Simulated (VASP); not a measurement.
A run of VASP 6.6.1 is set up as follows.

The input INCAR:

```
AGGAC    = 0.0          
ALGO     = Fast           # electronic algorithm
EDIFF    = 1E-6           # SCF threshold, eV
ENCUT    = 520            # plane-wave cutoff, eV
GGA      = BO             # functional
ISIF     = 2              # what is computed and relaxed
ISMEAR   = -1             # smearing method
ISPIN    = 2              # spin polarisation
LASPH    = True           # aspherical terms in the spheres
LCHARG   = False          # write CHGCAR
LMAXMIX  = 4              # l up to which the mixer works
LORBIT   = 11             # projections on sites
LREAL    = False          # projectors in reciprocal space
LUSE_VDW = True         
LWAVE    = False          # write WAVECAR
MAGMOM   = 1 1 1 1 1 0 0  # initial moments
NBANDS   = 42             # bands
NELM     = 150            # most SCF steps
PARAM1   = 0.1833333333 
PARAM2   = 0.22         
PREC     = Accurate       # precision mode
SIGMA    = 0.05           # smearing width, eV
```

Contents of KPOINTS:

```
k-points
0
Gamma
  12 12 1
```

POSCAR

```
Ni5C2
1.0
    2.4920000000      0.0000000000      0.0000000000
   -1.2460000000      2.1581353062      0.0000000000
    0.0000000000      0.0000000000     24.9360000000
Ni C
5 2
Direct
    0.0000000000      0.0000000000      0.2606673083
    0.3333333333      0.6666666667      0.3422361245
    0.6666666667      0.3333333333      0.4238049406
    0.0000000000      0.0000000000      0.5053737568
    0.3333333333      0.6666666667      0.5869425730
    0.3333333333      0.6666666667      0.7393326917
    0.6666666667      0.3333333333      0.7393326917
```

Potentials or basis: VASP PAW PBE potentials, release 64 (Ni, C).

Run with:

```console
$ cat potpaw_PBE.64/Ni/POTCAR potpaw_PBE.64/C/POTCAR > POTCAR
$ mpirun -np 1 vasp_std > vasp.out
```

(1) What does it give for the site moments?

(2) Predict the band gap on the k mesh.

Answers

(1) Ni +0.65, +0.67; C -0.00, +0.00 μB.

(2) none (metal or under the smearing width).

The optB88-vdW single point behind this (7 atoms in its input) took 33 min of wall time on one MPI rank of Intel Xeon Platinum 8259CL (Skylake/Cascade Lake). The host was shared, so the time is rough.
